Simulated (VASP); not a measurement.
Set up this calculation in VASP 6.6.1, as the native input.

```
Task                   : single point
Functional             : PBE
Potentials or basis    : VASP PAW PBE potentials, release 64 (Hf_pv, Si, N)
Cutoff                 : 520 eV
k mesh                 : 4 × 4 × 4
Occupations            : gaussian, width 0.1 eV
Spin                   : no spin polarisation
Dipole correction      : no
Further INCAR settings : ALGO = Normal; EDIFF = 1e-06; NBANDS = 25
```

The structure of Hf2SiN2 lies in POSCAR:

```
Hf2SiN2
1.0
    3.9661114300      0.0000000000      0.0000000000
    0.0000000000      3.9661114300      0.0000000000
    0.0000000000      0.0000000000      4.1159518100
Hf Si N
2 1 2
Direct
    0.5000000000      0.0000000000      0.5000000000
    0.0000000000      0.5000000000      0.5000000000
    0.0000000000      0.0000000000      0.5000000000
    0.5000000000      0.0000000000      0.0000000000
    0.0000000000      0.5000000000      0.0000000000
```

The cell was built by a generator and needn't be a form met in nature.

The cell isn't the ideal one: random cell by space group and Wyckoff sites (P4/mmm, No. 123).

One way to write it, as run:

INCAR

```
PREC = Accurate ; ENCUT = 520
EDIFF = 1E-6 ; ISMEAR = 0
SIGMA = 0.1 ; LREAL = F
LASPH = T ; NELM = 100
ALGO = Normal ; ISIF = 2
LWAVE = F ; LCHARG = F
GGA = PE ; NBANDS = 25
```

KPOINTS

```
Automatic mesh
0
Gamma
  4 4 4
```

Potentials or basis: VASP PAW PBE potentials, release 64 (Hf_pv, Si, N).

Launch:

```sh
$ cat potpaw_PBE.64/Hf_pv/POTCAR potpaw_PBE.64/Si/POTCAR potpaw_PBE.64/N/POTCAR > POTCAR
$ mpirun -np 1 vasp_std > vasp.out
```

Results of the run:

```yaml
Pressure: 100.1 GPa
Band_gap_on_the_k_mesh: none (metal or under the smearing width)
```

Caveat: the k mesh is coarse (spacing up to 0.40 Å⁻¹), so the values aren't converged; the pressure on the cell as given is tens of GPa.

Run time: 33 s on 1 thread of AMD EPYC 7R43 64-Core Processor (Zen 3), on a shared host, peak memory 0.15 GiB.
